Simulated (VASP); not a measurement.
Given:

```yaml
crystal:
  lattice:
    - [0.00000, 2.82817, 2.82817]
    - [2.82817, 0.00000, 2.82817]
    - [2.82817, 2.82817, 0.00000]
  atoms:
    - { symbol: La, position: [0.00000, 0.00000, 0.00000] }
    - { symbol: H, position: [0.75000, 0.75000, 0.75000] }
    - { symbol: H, position: [0.25000, 0.25000, 0.25000] }
```

These are PBE GGA, VASP's PBE PAW potentials (set 64) (plane waves; VASP) values and carry that method's errors. Run with 300 eV cut-off, 9×9×9 Γ-centred mesh, first-order Methfessel-Paxton smearing of 0.10 eV, potentials La H.

At this cut-off the stress carries a Pulay error, which pulls relaxed volumes low.

**Question.** Give the stress tensor in GPa (positive for a compressed cell).

**Answer.** 
```
-1.08   0.00   0.00
 0.00  -1.08   0.00
 0.00   0.00  -1.08
```
The pressure is its mean diagonal, -1.08 GPa.

The structure comes from a computed database's LaH2 entry (Fm-3m); how it stands against other phases isn't given here. The cell was not relaxed at this level. The run is one of a series of settings (ENCUT = 300 against the base run), some of them coarse on purpose. The electron count is odd and the run is not spin-polarised, which forces a metal.
